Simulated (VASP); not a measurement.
Consider the following.

```xyz
2
Lattice="0.0000 2.8856 2.8856 2.8856 0.0000 2.8856 2.8856 2.8856 0.0000" Properties=species:S:1:pos:R:3 pbc="T T T"
Ge     0.1200     0.0500     0.0000
Ge     1.4428     1.4428     1.4428
```

Level of theory: PBE GGA, VASP's PBE PAW potentials (set 64) (plane waves; VASP). Run with 400 eV cut-off, 6×6×6 Γ-centred mesh, Gaussian smearing of 0.050 eV, potentials Ge_d.

Task: The ions are relaxed. What does this cell relax into?

Result: 
```xyz
2
Lattice="0.0000 2.8856 2.8856 2.8856 0.0000 2.8856 2.8856 2.8856 0.0000" Properties=species:S:1:pos:R:3 pbc="T T T"
Ge     0.0597     2.9104     2.8853
Ge     1.5031     1.4680     1.4431
```
Space group Fd-3m (227), at a tolerance of 0.03 Å.

Task: How much energy does the relaxation gain?

Result: The energy (σ→0) changes by -40.2 meV/atom, in 8 ionic steps.

The compound is Ge in the diamond structure. In the starting cell atoms are displaced from their ideal sites. This run relaxes the ions in a fixed cell. Symmetry was kept, so distortions that lower it aren't found. The k-mesh is coarse (spacing up to 0.31 per Å, 2π included), so the numbers may not be converged in it.
